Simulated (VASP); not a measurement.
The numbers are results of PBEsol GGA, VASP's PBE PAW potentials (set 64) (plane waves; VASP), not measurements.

VASP ran on this input.

KPOINTS:
```
k-points along high-symmetry lines
15
Line-mode
Reciprocal
  0.000000   0.000000   0.000000 ! GAMMA
  0.500000  -0.500000   0.500000 ! H

  0.500000  -0.500000   0.500000 ! H
  0.000000   0.000000   0.500000 ! N

  0.000000   0.000000   0.500000 ! N
  0.000000   0.000000   0.000000 ! GAMMA

  0.000000   0.000000   0.000000 ! GAMMA
  0.250000   0.250000   0.250000 ! P

  0.250000   0.250000   0.250000 ! P
  0.500000  -0.500000   0.500000 ! H

  0.250000   0.250000   0.250000 ! P
  0.000000   0.000000   0.500000 ! N
```

POSCAR:
```
As
1
   -1.6563318818     1.6563318818     1.6563318818
    1.6563318818    -1.6563318818     1.6563318818
    1.6563318818     1.6563318818    -1.6563318818
As
1
Direct
  0.0000000000   0.0000000000   0.0000000000
```

### INCAR
```
# general
SYSTEM   =  As
PREC     =  Accurate
ENCUT    =  400
LREAL    =  F
LASPH    =  T
ICHARG   =  11

# electronic loop
EDIFF    =  1E-7
NELM     =  100
ALGO     =  Normal
LMAXMIX  =  4

# smearing
ISMEAR   =  0
SIGMA    =  0.05

# functional
GGA      =  PS

# output
LWAVE    =  F
LCHARG   =  F
LORBIT   =  11
```

POTCAR, in this order: As (PBE.64 set). Program: vasp_std. Read from the step before: CHGCAR.

The resulting files:

### OSZICAR
```
       N       E                     dE             d eps       ncg     rms          rms(c)
DAV:   1     0.177768440954E+01    0.17777E+01   -0.18308E+03  1092   0.505E+02
DAV:   2    -0.479408377600E+01   -0.65718E+01   -0.61056E+01  1590   0.595E+01
DAV:   3    -0.489844922542E+01   -0.10437E+00   -0.10405E+00  1278   0.720E+00
DAV:   4    -0.489855667033E+01   -0.10744E-03   -0.10744E-03  1470   0.242E-01
DAV:   5    -0.489855674863E+01   -0.78300E-07   -0.78009E-07  1242   0.545E-03
DAV:   6    -0.489855674916E+01   -0.52509E-09   -0.88714E-10  1380   0.188E-04
   1 F= -.48985567E+01 E0= -.48980647E+01  d E =-.984113E-03
```

File OUTCAR:
```
 val. band max:        6.1241275291   @ k =   0.2500  -0.2500   0.5000

 cond. band min:       6.1880651633   @ k =   0.3214  -0.3214   0.3214



 k-point     1 :       0.0000    0.0000    0.0000
  band No.  band energies     occupation
      1      -8.6182      2.00000
      2      13.1744      0.00000
      3      13.1744      0.00000
      4      13.1744      0.00000
      5      20.1552      0.00000
      6      20.1552      0.00000

 k-point     2 :       0.0357   -0.0357    0.0357
  band No.  band energies     occupation
      1      -8.5519      2.00000
      2      12.8534      0.00000
      3      12.9635      0.00000
      4      12.9635      0.00000
      5      20.0596      0.00000
      6      20.1284      0.00000

 k-point     3 :       0.0714   -0.0714    0.0714
  band No.  band energies     occupation
      1      -8.3533      2.00000
      2      12.0377      0.00000
      3      12.3797      0.00000
      4      12.3797      0.00000
      5      19.9193      0.00000
      6      19.9613      0.00000

 k-point     4 :       0.1071   -0.1071    0.1071
  band No.  band energies     occupation
      1      -8.0230      2.00000
      2      10.9820      0.00000
      3      11.5408      0.00000
      4      11.5408      0.00000
      5      18.3981      0.00000
      6      20.0537      0.00000

 k-point     5 :       0.1429   -0.1429    0.1429
  band No.  band energies     occupation
      1      -7.5628      2.00000
      2       9.8612      0.00000
      3      10.5738      0.00000
      4      10.5738      0.00000
      5      17.0089      0.00000
      6      20.3685      0.00000

 k-point     6 :       0.1786   -0.1786    0.1786
  band No.  band energies     occupation
      1      -6.9751      2.00000
      2       8.7688      0.00000
      3       9.5744      0.00000
      4       9.5744      0.00000
      5      15.7504      0.00000
      6      20.8838      0.00000

...
```

The density is held fixed in this step, so its total energy and stress have no physical meaning. This bcc As is a metal: the "val. band max" and "cond. band min" in OUTCAR are only the sampled levels on either side of this run's Fermi level, and the space between them is no band gap. That Fermi level comes from filling the k-points of the path alone, so the crystal's own has to be taken from the step before, on a regular mesh.

The structure was generated: As was put into the bcc type (Im-3m), which need not be its known phase. It was relaxed first, which changed the volume by -6 %.
